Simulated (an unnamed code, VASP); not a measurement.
# NiO2 (1T-NiO2 bilayer, AA): VASP beside the unnamed code, part 2 of 2

Wanted: the spread between two codes on one cell, functional and k mesh. The structure shown is the start of the unnamed-code relaxation below; VASP solves that cell, so the two are compared at the walk's first step.

VASP 6.6.1 and the unnamed code.

So far: Starting point; the unnamed code: relaxation, PBE with D3(BJ); VASP: single point, PBE with D3(BJ), start cell.

## Step 3: VASP: single point, PBE with D3(BJ), start cell (continued)

Level of this step: PBE with D3(BJ), no spin polarisation; plane waves and PAW (O, Ni) (VASP).

Numbers of over 12 decimals in the logs are rounded to 6 here.

From OUTCAR (step 3):

```text
ion  position               nearest neighbor table
   1  0.667  0.333  0.423-   5 1.80   5 1.80   5 1.80
   2  0.333  0.667  0.468-   5 1.80   5 1.80   5 1.80
   3  0.667  0.333  0.532-   6 1.80   6 1.80   6 1.80
   4  0.333  0.667  0.577-   6 1.80   6 1.80   6 1.80
   5  0.000  0.000  0.445-   2 1.80   2 1.80   2 1.80   1 1.80   1 1.80   1 1.80
   6  0.000  0.000  0.555-   4 1.80   4 1.80   4 1.80   3 1.80   3 1.80   3 1.80

  LATTYP: Found a hexagonal cell.
 ALAT       =     2.5898480000
 C/A-ratio  =    17.2904502504

 Subroutine GETGRP returns: Found 12 space group operations
 (whereof 12 operations were pure point group operations)

The static configuration has the point symmetry D_3d.

 Found     19 irreducible k-points:

   k-points           NKPTS =     19   k-points in BZ     NKDIM =     19   number of bands    NBANDS=     28

   dimension x,y,z NGX =    20 NGY =   20 NGZ =  336
   dimension x,y,z NGXF=    40 NGYF=   40 NGZF=  672

   ENCUT  =  520.0 eV  38.22 Ry    6.18 a.u.   4.82  4.82 83.26*2*pi/ulx,y,z

   NELECT =      44.0000    total number of electrons

 k-points in reciprocal lattice and weights: Automatic mesh
   0.00000000  0.00000000  0.00000000       0.007
   0.08333333 -0.00000000  0.00000000       0.042
   0.16666667  0.00000000  0.00000000       0.042
   0.25000000  0.00000000  0.00000000       0.042
   0.33333333 -0.00000000  0.00000000       0.042
   0.41666667 -0.00000000  0.00000000       0.042
   0.50000000  0.00000000  0.00000000       0.021
   0.08333333  0.08333333  0.00000000       0.042
   0.16666667  0.08333333  0.00000000       0.083
[...]
0.33333333  0.25000000  0.00000000       0.083
   0.33333333  0.33333333  0.00000000       0.014

 dipolmoment           0.000000      0.000000     -0.000004 electrons x Angstroem

 average (electrostatic) potential at core
       1 -80.7983       2 -80.8021       3 -80.8021       4 -80.7984       5 -98.1327
       6 -98.1327

 E-fermi :  -4.8607

 k-point     1 :       0.0000    0.0000    0.0000
  band No.  band energies     occupation
    ...
     18      -6.3314      2.00000
     19      -6.3228      2.00000
     20      -6.3228      2.00000
     21      -6.1241      2.00000
     22      -5.9074      2.00000
     23      -2.8357      0.00000
     24      -2.8357      0.00000
     25      -2.8256      0.00000
     26      -2.8256      0.00000
     27       2.1321      0.00000
    ...

 k-point     2 :       0.0833   -0.0000    0.0000
  band No.  band energies     occupation
    ...
     18      -6.6411      2.00000
     19      -6.2060      2.00000
     20      -6.1970      2.00000
     21      -5.9395      2.00000
     22      -5.7397      2.00000
     23      -3.1124      0.00000
     24      -3.1084      0.00000
     25      -2.8994      0.00000
     26      -2.8875      0.00000
     27       2.3495      0.00000
    ...

 k-point     3 :       0.1667    0.0000    0.0000
  band No.  band energies     occupation
    ...
     18      -6.6148      2.00000
     19      -6.0400      2.00000
     20      -6.0294      2.00000
     21      -5.8553      2.00000
     22      -5.6634      2.00000
     23      -3.7445      0.00000
     24      -3.6795      0.00000
     25      -3.0310      0.00000
     26      -3.0157      0.00000
     27       2.9744      0.00000
    ...

 Edisp (eV)   -0.86604

  Total      17.55528    17.55528     5.40138     0.00000    -0.00000     0.00000
  in kB     108.13311   108.13310    33.27024     0.00000    -0.00000     0.00000
  external pressure =       83.18 kB  Pullay stress =        0.00 kB

  energy-cutoff  :      520.00
  volume of cell :      260.11
      direct lattice vectors                 reciprocal lattice vectors
     2.589848000  0.000000000  0.000000000     0.386123047  0.222928261  0.000000000
    -1.294924000  2.242874000  0.000000000     0.000000000  0.445856522  0.000000000
     0.000000000  0.000000000 44.779638000     0.000000000  0.000000000  0.022331578

 POSITION                                       TOTAL-FORCE (eV/Angst)
 -----------------------------------------------------------------------------------
      1.29492      0.74763     18.95000         0.000000     -0.000000     -1.443420
      0.00000      1.49525     20.93982        -0.000000      0.000000      1.432605
      1.29492      0.74763     23.83982        -0.000000     -0.000000     -1.432605
      0.00000      1.49525     25.82964        -0.000000      0.000000      1.443420
      0.00000      0.00000     19.94491        -0.000000     -0.000000      0.058402
      0.00000      0.00000     24.83473        -0.000000      0.000000     -0.058402
 -----------------------------------------------------------------------------------
    total drift:                               -0.000000     -0.000000     -0.000829

  FREE ENERGIE OF THE ION-ELECTRON SYSTEM (eV)
  ---------------------------------------------------
  free  energy   TOTEN  =       -34.4033823713 eV

  energy  without entropy=      -34.4033823249  energy(sigma->0) =      -34.40338235

 vacuum level on the upper side and lower side of the slab         2.564         2.564

 total charge
# of ion       s       p       d       tot
------------------------------------------
    1        1.599   3.396   0.000   4.995
    2        1.599   3.396   0.000   4.996
    3        1.599   3.396   0.000   4.996
    4        1.599   3.396   0.000   4.995
    5        0.595   1.047   8.380  10.023
    6        0.595   1.047   8.380  10.023
--------------------------------------------------
tot          7.587  15.678  16.761  40.026

[... 3 further parts left out ...]
```

This run has no spin polarisation, so a moment on Ni, if there is one, isn't seen.

## Step 4: Comparison

Known differences besides the potentials themselves: the unnamed code cuts the interaction across the vacuum, VASP repeats the sheet with a dipole correction (LDIPOL); the data sets hold 60 valence electrons in the unnamed code (on its default PAW (the set named soft_2) files) and 44 in VASP; the cutoff is 420 eV in the unnamed code and 520 eV in VASP. Total energies have different zeros and are not compared.

Forces (eV/Å; atoms numbered as in POSCAR):

| atom | unnamed code x, y, z | VASP x, y, z |
| --- | --- | --- |
| O1 | 0.000, 0.000, -1.323 | 0.000, 0.000, -1.443 |
| O2 | 0.000, 0.000, 1.311 | 0.000, 0.000, 1.433 |
| O3 | 0.000, 0.000, -1.311 | 0.000, 0.000, -1.433 |
| O4 | 0.000, 0.000, 1.323 | 0.000, 0.000, 1.443 |
| Ni5 | 0.000, 0.000, 0.056 | 0.000, 0.000, 0.058 |
| Ni6 | 0.000, 0.000, -0.056 | 0.000, 0.000, -0.058 |

The forces differ by 57 meV/Å r.m.s., which is 8.4 % of the r.m.s. force of 0.678 eV/Å (both taken over all components). Where the cell holds vacuum, a pressure given here is an average over it and none of the material.

## Step 5: Summary of results

| Quantity | Value |
| --- | --- |
| r.m.s. force difference (single point, PBE with D3(BJ), start cell) | 8.4 % of the r.m.s. force |

The r.m.s. force difference is 8.4 % of the r.m.s. force (single point, PBE with D3(BJ), start cell), beyond the 3 % picked in this series as the mark of a large difference. The data sets hold unlike numbers of valence electrons (60 in the unnamed code and 44 in VASP), so part of the differences may come from the potentials. What causes the difference of the single point, PBE with D3(BJ), start cell pair stays open here. Such differences can come from data sets, numerical settings and the points named under the comparisons, not from the functional's error against experiment.

Wall times of the underlying runs (NiO2, 6 atoms, k-mesh 12×12×1), on shared hosts:

| program | run | level | cutoff | hardware | wall time |
| --- | --- | --- | --- | --- | --- |
| VASP | SCF | PBE+D3(BJ) | 520 eV | 2 MPI ranks of Intel Xeon Platinum 8375C at 2.90GHz (Ice Lake) | not given |
| unnamed code | cell relaxation | PBE-D3(BJ) | 420 eV | 4 threads of Intel Xeon Gold 6455B (Sapphire Rapids) | 29 s |

[Lines on the potential files, build, host, timing and source positions are cut from VASP's logs without a mark.]

[Logs are printed without paths, hosts, clocks, repeated set-up lines and the standing remarks that a program may print on its own settings, such as how far it seeks lower states.]

[Hosts, paths, dates, database ids (printed as entryN), source tags and the programs' standing remarks are cut or masked in the printed files.]

[VASP runs that did not converge can be left out without a line of their own.]
